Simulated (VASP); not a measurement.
Calculation: PBEsol GGA, VASP's PBE PAW potentials (set 64) (plane waves; VASP).

A VASP calculation is set up with these files.

File KPOINTS:
```
Automatic mesh
0
Gamma
13 13 13
0 0 0
```

### INCAR
```
ALGO = Normal
EDIFF = 1E-6
EDIFFG = -0.02
ENCUT = 620
GGA = PS
IBRION = 2
ISIF = 3
ISMEAR = 1
LASPH = T
LCHARG = F
LMAXMIX = 4
LREAL = F
LWAVE = F
NELM = 100
NSW = 40
PREC = Accurate
PSTRESS = 300
SIGMA = 0.1
SYSTEM = SnO
```

### POSCAR
```
SnO
1.0
  2.9058378090   0.0000000000   0.0000000000
  0.0000000000   2.9058378090   0.0000000000
  0.0000000000   0.0000000000   2.9058378090
Sn O
1 1
direct
  0.0000000000   0.0000000000   0.0000000000
  0.5000000000   0.5000000000   0.5000000000
```

POTCAR, in this order: Sn_d O (PBE.64 set). Program: vasp_std.

Unless said otherwise, spin-orbit coupling is left out, though it shifts the bands of the heavy elements here.

### Question
Estimate the energy per atom (σ→0, without the PV term) and the band gap (on the k-mesh).

### Answer

The energy per atom (σ→0) is -5.128 eV/atom. The band gap (on the k-mesh) comes out as none (metal, semimetal or under 0.01 eV).

**OSZICAR**
```
...
DAV:   6    -0.103716315205E+02    0.13247E+01   -0.79422E+00  3176   0.440E+01    0.373E+00
DAV:   7    -0.102781697511E+02    0.93462E-01   -0.80716E-01  2536   0.747E+00    0.125E+00
DAV:   8    -0.102571638977E+02    0.21006E-01   -0.73669E-02  2534   0.287E+00    0.185E-01
DAV:   9    -0.102565145326E+02    0.64937E-03   -0.37354E-03  3450   0.636E-01    0.637E-02
DAV:  10    -0.102565337055E+02   -0.19173E-04   -0.55614E-04  2880   0.418E-01    0.180E-02
DAV:  11    -0.102565211490E+02    0.12556E-04   -0.38150E-05  2998   0.146E-01    0.101E-02
DAV:  12    -0.102565210094E+02    0.13960E-06   -0.56872E-06  2750   0.266E-02
   1 F= -.56621635E+01 E0= -.56620653E+01  d E =-.566216E+01
```

The structure was generated: SnO was put into the CsCl type type (Pm-3m), which need not be its known phase. It was relaxed first under an external pressure of 30 GPa. F and E0 in the last line of OSZICAR include the PV term of this pressure, so they are enthalpies per cell.
